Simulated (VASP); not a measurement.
Computed with PBE GGA, VASP's PBE PAW potentials (set 64) (plane waves; VASP).

A VASP calculation is set up with these files.

INCAR:
```
SYSTEM = CaS(100) slab
PREC = Normal
ENCUT = 400
EDIFF = 1E-6
NELM = 100
ALGO = Normal
LREAL = .FALSE.
LASPH = .TRUE.
ISMEAR = 0
SIGMA = 0.05
GGA = PE
LWAVE = .FALSE.
LCHARG = .FALSE.
NELMIN = 4
LDIPOL = .TRUE.
IDIPOL = 3
DIPOL = 0.5 0.5 0.5
LVHAR = .TRUE.
LORBIT = 11
```

KPOINTS:
```
Automatic mesh
0
Gamma
5 5 1
```

### POSCAR
```
CaS(100) slab
1
    4.0420973798     0.0000000000     0.0000000000
    0.0000000000     4.0420973798     0.0000000000
    0.0000000000     0.0000000000    32.2187300932
Ca S
6 6
Direct
  0.0000000000   0.5000000000   0.2803064779
  0.5000000000   1.0000000000   0.3661480277
  0.0000000000   0.5000000000   0.4556559914
  0.5000000000   0.0000000000   0.5443440086
  0.0000000000   0.5000000000   0.6338519723
  0.5000000000   0.0000000000   0.7196935221
  0.0000000000   0.5000000000   0.3669867130
  0.5000000000   0.0000000000   0.2769476942
  0.0000000000   0.5000000000   0.5444664594
  0.5000000000   1.0000000000   0.4555335406
  0.0000000000   0.5000000000   0.7230523058
  0.5000000000   1.0000000000   0.6330132870
```

POTCAR, in this order: Ca_sv S (PBE.64 set). Program: vasp_std. Read from the step before: WAVECAR.

Output

### OSZICAR
```
       N       E                     dE             d eps       ncg     rms          rms(c)
DAV:   1    -0.613173278512E+02   -0.61317E+02   -0.31730E-05   912   0.497E-02    0.578E-03
DAV:   2    -0.613173271249E+02    0.72632E-06   -0.20601E-05   744   0.234E-02    0.101E-02
DAV:   3    -0.613173268386E+02    0.28629E-06   -0.23280E-06   680   0.499E-03    0.757E-03
DAV:   4    -0.613173258496E+02    0.98899E-06   -0.54732E-07   496   0.634E-03
   1 F= -.61317326E+02 E0= -.61317326E+02  d E =-.100762E-13
```

**OUTCAR**
```
------------------------ aborting loop because EDIFF is reached ----------------------------------------
  FORCE on cell =-STRESS in cart. coord.  units (eV):
  Direction    XX          YY          ZZ          XY          YZ          ZX
  --------------------------------------------------------------------------------------
  Total       -2.2146145     -2.2146145     -0.3254964      0.0000000      0.0000000     -0.0000000
  in kB       -6.7404169     -6.7404169     -0.9906832      0.0000000      0.0000000     -0.0000000
  external PRESSURE =      -4.8238390 kB  Pullay stress =       0.0000000 kB
  volume of cell :      526.41
      direct lattice vectors                 reciprocal lattice vectors
     4.042097380  0.000000000  0.000000000     0.247396316  0.000000000  0.000000000
     0.000000000  4.042097380  0.000000000     0.000000000  0.247396316  0.000000000
     0.000000000  0.000000000 32.218730093     0.000000000  0.000000000  0.031037847
 POSITION                                       TOTAL-FORCE (eV/Angst)
 -----------------------------------------------------------------------------------
      0.00000      2.02105      9.03112         0.000000      0.000000      0.007783
      2.02105      0.00000     11.79682         0.000000      0.000000     -0.002239
      0.00000      2.02105     14.68066         0.000000     -0.000000      0.017421
      2.02105      0.00000     17.53807        -0.000000     -0.000000     -0.017421
      0.00000      2.02105     20.42191         0.000000     -0.000000      0.002239
      2.02105      0.00000     23.18761        -0.000000     -0.000000     -0.007783
      0.00000      2.02105     11.82385         0.000000     -0.000000      0.002520
      2.02105      0.00000      8.92290         0.000000      0.000000      0.009995
      0.00000      2.02105     17.54202         0.000000     -0.000000      0.020170
      2.02105      0.00000     14.67671         0.000000     -0.000000     -0.020170
      0.00000      2.02105     23.29583        -0.000000     -0.000000     -0.009995
      2.02105      0.00000     20.39488        -0.000000     -0.000000     -0.002520
 -----------------------------------------------------------------------------------
    total drift:                                0.000000      0.000000     -0.000000
  FREE ENERGIE OF THE ION-ELECTRON SYSTEM (eV)
  ---------------------------------------------------
  free  energy   TOTEN  =       -61.3173258496 eV

  energy  without entropy=      -61.3173258496  energy(sigma->0) =      -61.31732585

 total charge

# of ion       s       p       d       tot
------------------------------------------
    1        2.031   5.849   0.229   8.108
    2        2.032   5.856   0.236   8.124
    3        2.031   5.856   0.237   8.124
    4        2.031   5.856   0.237   8.124
    5        2.032   5.856   0.236   8.124
    6        2.031   5.849   0.229   8.108
    7        1.314   2.474   0.000   3.788
    8        1.315   2.441   0.000   3.756
    9        1.314   2.469   0.000   3.782
   10        1.314   2.469   0.000   3.782
   11        1.315   2.441   0.000   3.756
   12        1.314   2.474   0.000   3.788
--------------------------------------------------
tot         20.073  49.887   1.403  71.363
```
(Selected blocks of OUTCAR.)

The cell is a thin slab with vacuum, built from CaS (rock salt): (100) face.
